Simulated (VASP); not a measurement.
Given:

```xyz
2
Lattice="0.0000 2.9884 2.9884 2.9884 0.0000 2.9884 2.9884 2.9884 0.0000" Properties=species:S:1:pos:R:3 pbc="T T T"
Sr     0.0000     0.0000     0.0000
S      2.9884     2.9884     2.9884
```

Level of theory: PBEsol GGA, VASP's PBE PAW potentials (set 64) (plane waves; VASP 6.6.1). Numerical set-up: 400 eV cut-off, Gaussian smearing of 0.050 eV, potentials Sr_sv S.

Question: Give the energies of bands 6 to 11 at the high-symmetry points, in eV from the valence-band maximum.

Answer: 
```
band     Γ      X      U      L      W
----  ----  -----  -----  -----  -----
6     0.00  -1.47  -1.48  -2.65  -1.38
7     0.00  -0.48  -1.35  -1.15  -1.19
8     0.00  -0.48  -0.83  -1.15  -1.19
9     3.59   2.28   3.62   5.27   4.82
10    4.31   6.15   6.69   6.41   4.82
11    4.31   6.44   7.17   7.08   6.67
```

The gap is indirect, 2.28 eV, from the valence maximum at Γ to the conduction minimum at X.

The compound is SrS in the rock salt structure. It was relaxed first.
